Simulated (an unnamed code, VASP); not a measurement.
## One calculation of RuBrCl, two programs

File INCAR:

```
SYSTEM = RuBrCl
  PREC = Accurate
  ENCUT = 520
  EDIFF = 1E-6
  ISMEAR = -1
  SIGMA = 0.02
  LREAL = .FALSE.
  LASPH = .TRUE.
  NELM = 80
  ALGO = Normal
  ISIF = 2
  LWAVE = .FALSE.
  LCHARG = .FALSE.
  LDIPOL = .TRUE.
  IDIPOL = 3
  DIPOL = 0.5 0.5 0.296
  GGA = PE
  NBANDS = 21
```

Contents of KPOINTS:

```
Automatic mesh
0
G
  12 12 1
  0 0 0
```

POSCAR

```
RuBrCl
1.0
    3.5244030017      0.0000000000      0.0000000000
   -1.7622015008      3.0522225326      0.0000000000
    0.0000000000      0.0000000000     30.4143633616
Ru Cl Br
1 1 1
Direct
    0.3333333333      0.6666666667      0.2900895916
    0.6666666667      0.3333333333      0.3493763187
    0.6666666667      0.3333333333      0.2482725467
```

Input for the unnamed code:

```yaml
crystal:
  lattice:
    - [3.5244030017, 0.0, 0.0]
    - [-1.7622015008, 3.0522225326, 0.0]
    - [0.0, 0.0, 30.4143633616]
  atoms:
    - { symbol: Ru, position: [0.3333333333, 0.6666666667, 0.2900895916] }
    - { symbol: Cl, position: [0.6666666667, 0.3333333333, 0.3493763187] }
    - { symbol: Br, position: [0.6666666667, 0.3333333333, 0.2482725467] }
  periodic: [true, true, false]
kpoints:
  mp_grid: { grid: [12, 12, 1] }
  band_path:
    path:
      - [0, 0, 0]
      - [0.5, 0, 0]
      - [0.3333333333333, 0.3333333333333, 0]
      - [0, 0, 0]
    npoints: 10
hamiltonian:
  xc: pbe
scf:
  occupations: { method: fermi_dirac, width: 0.02 }
  n_extra_bands: 4
output:
  forces: true
  stress: true
  eigenvalues: true
```

The cell was built by a generator and needn't be a form met in nature.

Alike in both runs: task single point; functional PBE; k mesh 12 × 12 × 1; occupations fermi-dirac, width 0.02 eV; no spin polarisation.

|  | VASP | unnamed code |
| --- | --- | --- |
| version | VASP 6.6.1 | unnamed code |
| potentials or method | VASP PAW PBE potentials, release 64 (Ru_pv, Cl, Br) | plane waves, PAW |
| plane-wave cutoff (eV) | 520 | 420 |
| valence electrons in the cell | 28 | 30 |

The unnamed code gave:

```
rms of the force components (eV/Å) : 0.072
```

Question: What did VASP give for the same quantities?

Answer: rms of the force components (eV/Å): 0.063.

Atom by atom the forces differ by 0.011 eV/Å (rms over components). The two sets of potentials don't hold the same shells in valence.

How long it took:

|  | unnamed code | VASP |
| --- | --- | --- |
| wall time | 7.2 s | not given |
| run on | 4 threads | 1 core |
| processor | Arm Neoverse V1 | Intel Xeon 6975P-C (Granite Rapids) |
| launch command | `dft run input.yaml --threads 4 --pin off --max-ram 5529MiB --backend cpu --events-out ev --progress --plain --runs-dir out` | `mpirun -np 1 vasp_std > vasp.out` |

Each time is that of a single run on a shared host, so it is rough. A time includes anything else that the run computed. The unnamed code was a development build.
